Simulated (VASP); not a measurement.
# CaHfP2 (R-3m) in VASP: a series of runs

One crystal, CaHfP2, is run at these levels: PBE; tasks: single point, relaxation of cell and atoms.

Everything below comes from runs of VASP 6.6.1. Logs are shortened: lines on timing, memory, paths and dates and some standing lists are left out, and cuts for length are marked.

### Step 1. The crystal as given

Symmetry: R-3m, No. 166, trigonal system. The conventional cell has a = 3.821 Å, b = 3.821 Å, c = 19.845 Å, α = 90.00°, β = 90.00°, γ = 120.00°. Around Ca (site symmetry -3m) lie 6 P at 2.87 Å. Hf (site symmetry -3m) is surrounded by 6 P at 2.65 Å. P (site symmetry 3m) has 3 Hf at 2.65 Å and 3 Ca at 2.87 Å as nearest neighbours.

The cell was built by a generator and needn't be a form met in nature.

### Step 2. Single point, PBE

Contents of INCAR:

```
PREC     = Accurate       # precision mode
ENCUT    = 520            # plane-wave cutoff, eV
EDIFF    = 1E-7           # SCF threshold, eV
ISMEAR   = 0              # smearing method
SIGMA    = 0.1            # smearing width, eV
LREAL    = F              # projectors in reciprocal space
LASPH    = T              # aspherical terms in the spheres
NELM     = 100            # most SCF steps
ALGO     = Normal         # electronic algorithm
ISIF     = 2              # what is computed and relaxed
LWAVE    = F              # write WAVECAR
LCHARG   = F              # write CHGCAR
GGA      = PE             # functional
NBANDS   = 23             # bands
```

Contents of KPOINTS:

```
Automatic mesh
0
Gamma
  6 6 6
```

Contents of POSCAR:

```
CaHfP2
1.0
    1.9105660848      1.1030658434      6.6148917817
   -1.9105660848      1.1030658434      6.6148917817
    0.0000000000     -2.2061316867      6.6148917817
Ca Hf P
1 1 2
Direct
    1.0000000000      0.0000000000      0.0000000000
    0.5000000000      0.5000000000      0.5000000000
    0.2406728853      0.2406728853      0.2406728853
    0.7593271147      0.7593271147      0.7593271147
```

Potentials or basis: VASP PAW PBE potentials, release 64 (Ca_sv, Hf_pv, P).

Command:

```console
cat potpaw_PBE.64/Ca_sv/POTCAR potpaw_PBE.64/Hf_pv/POTCAR potpaw_PBE.64/P/POTCAR > POTCAR
mpirun -np 1 vasp_std > vasp.out
```

OUTCAR:

```text
PREC = Accurate
   ENCUT = 520
   EDIFF = 1E-7
   ISMEAR = 0
   LREAL = F
   LASPH = T
   NELM = 100
   ISIF = 2
   GGA = PE

 ion  position               nearest neighbor table
   1  0.000  0.000  0.000-   4 2.87   3 2.87   4 2.87   4 2.87   3 2.87   3 2.87
   2  0.500  0.500  0.500-   3 2.65   4 2.65   3 2.65   3 2.65   4 2.65   4 2.65
   3  0.241  0.241  0.241-   2 2.65   2 2.65   2 2.65   1 2.87   1 2.87   1 2.87
   4  0.759  0.759  0.759-   2 2.65   2 2.65   2 2.65   1 2.87   1 2.87   1 2.87

  LATTYP: Found a trigonal (rhomboedric) cell.
 ALAT       =     6.9730775346
 COS(alpha) =     0.8498569840

  Lattice vectors:

 A1 = (   1.9105660848,   1.1030658434,   6.6148917817)
 A2 = (  -1.9105660848,   1.1030658434,   6.6148917817)
 A3 = (   0.0000000000,  -2.2061316867,   6.6148917817)

Analysis of symmetry for initial positions (statically):
=====================================================================
 Subroutine PRICEL returns:
 Original cell was already a primitive cell.

 Routine SETGRP: Setting up the symmetry group for a
 trigonal (rhombohedral) supercell.

 Subroutine GETGRP returns: Found 12 space group operations
 (whereof 12 operations were pure point group operations)
 out of a pool of 12 trial point group operations.

The static configuration has the point symmetry D_3d.

Analysis of symmetry for dynamics (positions and initial velocities):
=====================================================================
 Subroutine PRICEL returns:
 Original cell was already a primitive cell.

 Routine SETGRP: Setting up the symmetry group for a
 trigonal (rhombohedral) supercell.

 Subroutine GETGRP returns: Found 12 space group operations
 (whereof 12 operations were pure point group operations)
 out of a pool of 12 trial point group operations.

The dynamic configuration has the point symmetry D_3d.

 Subroutine INISYM returns: Found 12 space group operations
 (whereof 12 operations are pure point group operations),
 and found     1 'primitive' translations

----------------------------------------------------------------------------------------

                                     Primitive cell

  volume of cell :      83.6445

  direct lattice vectors                    reciprocal lattice vectors
     1.910566085  1.103065843  6.614891782     0.261702541  0.151094033  0.050391351
[... 84 lines left out ...]
   ISPIN  =      1    spin polarized calculation?
   LNONCOLLINEAR =      F non collinear calculations
   LSORBIT =      F    spin-orbit coupling
   LASPH  =      T    aspherical Exc in radial PAW
   ENCUT  =  520.0 eV  38.22 Ry    6.18 a.u.  12.97 12.97 12.97*2*pi/ulx,y,z
   NELM   =    100;   NELMIN=  2; NELMDL= -5     # of ELM steps
   EDIFF  = 0.1E-06   stopping-criterion for ELM
   LREAL  =      F    real-space projection
   EDIFFG = 0.1E-05   stopping-criterion for IOM
   NSW    =      0    number of steps for IOM
   IBRION =     -1    ionic relax: 0-MD 1-quasi-New 2-CG
   NFREE  =      0    steps in history (QN), initial steepest desc. (CG)
   ISIF   =      2    stress and relaxation
   ISYM   =      2    0-nonsym 1-usesym 2-fastsym
   POTIM  = 0.5000    time-step for ionic-motion
   TEBEG  =    0.0;   TEEND  =   0.0 temperature during run
   PSTRESS=    0.0 pullay stress
   NELECT =      30.0000    total number of electrons
   NUPDOWN=      -1.0000    fix difference up-down
   EMIN   =  10.00;   EMAX   =-10.00  energy-range for DOS
   EFERMI =   0.00;   METHOD = LEGACY
   ISMEAR =     0;   SIGMA  =   0.10  broadening in eV -4-tet -1-fermi 0-gaus
   EFERMI_NEDOS =   21; number of points for ismear=-14 and -15
   IALGO  =     38    algorithm
   IMIX   =      4    mixing-type and parameters
     AMIX     =   0.40;   BMIX     =  1.00
     AMIX_MAG =   1.60;   BMIX_MAG =  1.00
  volume/ion in A,a.u.               =      20.91       141.12
  Fermi-wavevector in a.u.,A,eV,Ry     =   1.163151  2.198037 18.407596  1.352920
  Thomas-Fermi vector in A             =   2.299704
   LORBIT       =      0    0 simple, 1 ext, 2 COOP (PROOUT), +10 PAW based schemes
   GGA     = PE    functional components
   LHFCALC =     F    Hartree Fock is set to
   AEXX    =    0.0000 exact exchange contribution
   IVDW    =     0    specifies the selected vdW correction
   LEPSILON=     F    determine dielectric tensor
   LRPA    =     F    only Hartree local field effects (RPA)
 non-spin polarized calculation
 Gauss-broadening in eV      SIGMA  =   0.10
  energy-cutoff  :      520.00
  volume of cell :       83.64
 maximum number of plane-waves:      2277
 NGX is ok and might be reduce to    54
   NGX = 25   NGY = 25   NGZ = 25

 number of electron      30.0000002 magnetization

 Free energy of the ion-electron system (eV)
  ---------------------------------------------------
  ext. energy  EPLUGINS =         0.00000000
  ---------------------------------------------------
  free energy    TOTEN  =       -27.68847484 eV

  energy without entropy =      -27.68481501  energy(sigma->0) =      -27.68664493

 E-fermi :   4.9269     XC(G=0): -10.2078

 val. band max:        4.8640855210   @ k =  -0.3333   0.3333   0.3333
 cond. band min:       4.9469280966   @ k =  -0.3333  -0.3333   0.1667
 fundamental gap:      0.0828425757
 Fermi energy:         4.9269329265

 k-point     1 :       0.0000    0.0000    0.0000
  band No.  band energies     occupation
      1     -35.1383      2.00000
      2     -26.0448      2.00000
      3     -25.9997      2.00000
      4     -25.9997      2.00000
      5     -16.2277      2.00000
      6     -16.1339      2.00000
[... 613 lines left out ...]
     22      10.0696      0.00000
     23      10.7879      0.00000

 [... further k-points ...]
[... 5 lines left out ...]
  --------------------------------------------------------------------------------------
  -------------------------------------------------------------------------------------
  Total        0.1244359      0.1244359     -0.0835476      0.0000000     -0.0000000      0.0000000
  in kB        2.3835206      2.3835206     -1.6003216      0.0000000     -0.0000000      0.0000000
  external PRESSURE =       1.0555732 kB  Pullay stress =       0.0000000 kB

 VOLUME and BASIS-vectors are now :
 -----------------------------------------------------------------------------
  energy-cutoff  :      520.00
  volume of cell :       83.64
      direct lattice vectors                 reciprocal lattice vectors
     1.910566085  1.103065843  6.614891782     0.261702541  0.151094033  0.050391351
    -1.910566085  1.103065843  6.614891782    -0.261702541  0.151094033  0.050391351
     0.000000000 -2.206131687  6.614891782     0.000000000 -0.302188066  0.050391351

 POSITION                                       TOTAL-FORCE (eV/Angst)
 -----------------------------------------------------------------------------------
      0.00000      0.00000      0.00000         0.000000     -0.000000     -0.000000
      0.00000      0.00000      9.92234        -0.000000     -0.000000      0.000000
      0.00000      0.00000      4.77608         0.000000     -0.000000     -0.004913
      0.00000      0.00000     15.06860         0.000000      0.000000      0.004913
 -----------------------------------------------------------------------------------
    total drift:                               -0.000000      0.000000      0.000000

  FREE ENERGIE OF THE ION-ELECTRON SYSTEM (eV)
  ---------------------------------------------------
  free  energy   TOTEN  =       -27.6884748393 eV

  energy  without entropy=      -27.6848150127  energy(sigma->0) =      -27.68664493
```

OSZICAR:

```text
N       E                     dE             d eps       ncg     rms          rms(c)
DAV:   1     0.170128875021E+03    0.17013E+03   -0.14662E+04  1472   0.121E+03
DAV:   2    -0.202328366938E+02   -0.19036E+03   -0.18212E+03  1745   0.299E+02
DAV:   3    -0.294304725772E+02   -0.91976E+01   -0.90819E+01  2249   0.536E+01
DAV:   4    -0.298056684980E+02   -0.37520E+00   -0.37429E+00  2292   0.904E+00
DAV:   5    -0.298105654652E+02   -0.48970E-02   -0.48965E-02  2110   0.102E+00    0.419E+01
DAV:   6    -0.277213000260E+02    0.20893E+01   -0.57587E+00  1745   0.880E+00    0.305E+01
DAV:   7    -0.277168465919E+02    0.44534E-02   -0.13308E+00  1865   0.566E+00    0.759E+00
DAV:   8    -0.276924881489E+02    0.24358E-01   -0.11400E-01  1809   0.162E+00    0.120E+00
DAV:   9    -0.276883333935E+02    0.41548E-02   -0.25822E-02  1896   0.729E-01    0.363E-01
DAV:  10    -0.276884825373E+02   -0.14914E-03   -0.32635E-03  1851   0.272E-01    0.179E-01
DAV:  11    -0.276884793154E+02    0.32218E-05   -0.21500E-04  2098   0.703E-02    0.759E-02
DAV:  12    -0.276884735958E+02    0.57197E-05   -0.51661E-05  1961   0.371E-02    0.324E-02
DAV:  13    -0.276884748760E+02   -0.12802E-05   -0.84707E-06  1890   0.150E-02    0.161E-02
DAV:  14    -0.276884748393E+02    0.36666E-07   -0.40992E-07  1908   0.321E-03
   1 F= -.27688475E+02 E0= -.27686645E+02  d E =-.365983E-02
```

Run time: 2.1 min. Hardware: 1 thread of Intel Xeon Platinum 8488C (Sapphire Rapids), shared host; peak memory 0.42 GiB.

What came out:

- Free energy: -27.6885 eV
- Pressure: 0.1 GPa
- Largest force: 0.005 eV/Å
- Band gap on the k mesh: none (metal or under the smearing width)

Forces in eV/Å, atoms in the order of the input:
```
Ca   0.000  0.000  0.000
Hf   0.000  0.000  0.000
P    0.000  0.000 -0.005
P    0.000  0.000  0.005
```

Stress tensor (GPa, compression positive):
```
 0.24  0.00  0.00
 0.00  0.24  0.00
 0.00  0.00 -0.16
```

The run has no spin-orbit coupling, so splittings on Hf are missing.

### Step 3. Relaxation of cell and atoms, PBE

Contents of INCAR:

```
PREC = Accurate
ENCUT = 600
EDIFF = 1E-6
ISMEAR = 0
SIGMA = 0.1
LREAL = F
LASPH = T
NELM = 100
ALGO = Normal
ISIF = 3
LWAVE = F
LCHARG = F
GGA = PE
IBRION = 2
NSW = 100
EDIFFG = -0.05
```

Contents of KPOINTS:

```
regular mesh
0
Gamma
  6 6 6
```

Contents of POSCAR:

```
CaHfP2
1.0
    1.9480790000      1.1247240000      6.3624000000
   -1.9480790000      1.1247240000      6.3624000000
    0.0000000000     -2.2494480000      6.3624000000
Ca Hf P
1 1 2
Direct
    1.0000000000      0.0000000000      0.0000000000
    0.5000000000      0.5000000000      0.5000000000
    0.2500000000      0.2500000000      0.2500000000
    0.7500000000      0.7500000000      0.7500000000
```

Potentials or basis: VASP PAW PBE potentials, release 64 (Ca_sv, Hf_pv, P).

Command:

```console
cat potpaw_PBE.64/Ca_sv/POTCAR potpaw_PBE.64/Hf_pv/POTCAR potpaw_PBE.64/P/POTCAR > POTCAR
mpirun -np 1 vasp_std > vasp.out
```

Wall time 8.4 min (1 thread of Intel Xeon Platinum 8488C (Sapphire Rapids), shared host); peak memory 0.46 GiB.

The run converged. Its results:

```
Free energy                            : -27.6885 eV
Relaxed volume                         : 20.99 Å³/atom
Relaxed cell                           : a = 6.936 Å, b = 6.936 Å, c = 6.936 Å, α = 32.14°, β = 32.14°, γ = 32.14°
Space group after relaxing (to 0.05 Å) : R-3m (No. 166)
Energy gained by relaxing              : 98.7 meV/atom
Ionic steps                            : 6
Pressure after relaxing                : -0.1 GPa
Largest force after relaxing           : 0.028 eV/Å
Band gap on the k mesh                 : none (metal or under the smearing width)
```

Forces on the atoms (eV/Å):
```
Ca   0.000  0.000  0.000
Hf   0.000  0.000  0.000
P    0.000  0.000  0.028
P    0.000  0.000 -0.028
```

Stress tensor (GPa, compression positive):
```
-0.35  0.00  0.00
 0.00 -0.35  0.00
 0.00  0.00  0.31
```

The path:
```
step  energy change (eV)  largest force (eV/Å)  pressure (GPa)  volume (Å³)
   1              0.0000                1.9994           -2.09        83.64
   2             -0.2799                0.7984            2.65        80.37
   3             -0.2965                0.3775            4.43        79.39
   4             -0.3880                0.1781           -0.49        84.57
   5             -0.3899                0.1169            0.04        83.91
   6             -0.3950                0.0283           -0.13        83.95
```

Final structure:
```xyz
4
Lattice="1.9202 1.1086 6.5725 -1.9202 1.1086 6.5725 0.0000 -2.2172 6.5725" Properties=species:S:1:pos:R:3 pbc="T T T"
Ca    0.0000    0.0000    0.0000
Hf    0.0000    0.0000    9.8588
P     0.0000    0.0000    4.7425
P     0.0000    0.0000   14.9751
```

Levels at points of the mesh, in eV from the Fermi level:
```tsv
k point	band 12	band 13	band 14	band 15	band 16	band 17	band 18	band 19
(0.00, 0.00, 0.00)	-2.36	0.30	0.62	0.62	1.20	1.20	1.26	2.76
(0.50, 0.00, 0.00)	-2.53	-2.03	-2.01	-1.13	0.83	2.43	3.08	3.16
(0.50, 0.50, 0.00)	-2.28	-2.19	-0.96	-0.84	-0.32	2.88	3.01	3.91
(0.50, 0.50, 0.50)	-2.20	-2.02	-0.14	-0.14	1.40	1.40	2.02	2.86
```

Caveat: the relaxation stopped at a loose force limit of 0.05 eV/Å, so its end isn't a converged minimum. The run has no spin-orbit coupling, so splittings on Hf are missing.
